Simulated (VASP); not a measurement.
KI (rock salt), at 1.04 of the tabulated volume:

```yaml
crystal:
  lattice:
    - [0.00000, 3.58152, 3.58152]
    - [3.58152, 0.00000, 3.58152]
    - [3.58152, 3.58152, 0.00000]
  atoms:
    - { symbol: K, position: [0.00000, 0.00000, 0.00000] }
    - { symbol: I, position: [0.50000, 0.50000, 0.50000] }
```

The lowest empty band near Γ, direction [100], from mBJ (TB09) with spin-orbit coupling in VASP (PAW); its two spin partners are averaged. The gap over the points computed is 5.53 eV, and the next band on that side lies 1.84 eV away at the edge.

Numerical set-up: 400 eV cut-off, 7×7×7 Γ-centred mesh, Gaussian smearing of 0.050 eV, potentials K_sv I.

```tsv
distance from the edge in k (1/Å)	distance in energy (meV)
0.025	5.7
0.035	11.1
0.050	22.5
0.070	43.7
```

**Question.** Fit E(1 + αE) = ħ²k²/2m* (ħ²/2m0 = 3.810 eV Å²) and predict the row at 0.095 1/Å.

**Answer.** The rows don't resolve α, so a parabola serves: the electron mass is m* = 0.426 m0, and so 80.7 meV. The run gave 79.4 meV, -1.3 meV from the fit.

Left out are points under 3 meV from the edge, since the levels carry 0.1 meV, and points farther than half the way to the next band.

The compound is KI in the rock salt structure. The cell was not relaxed at this level.
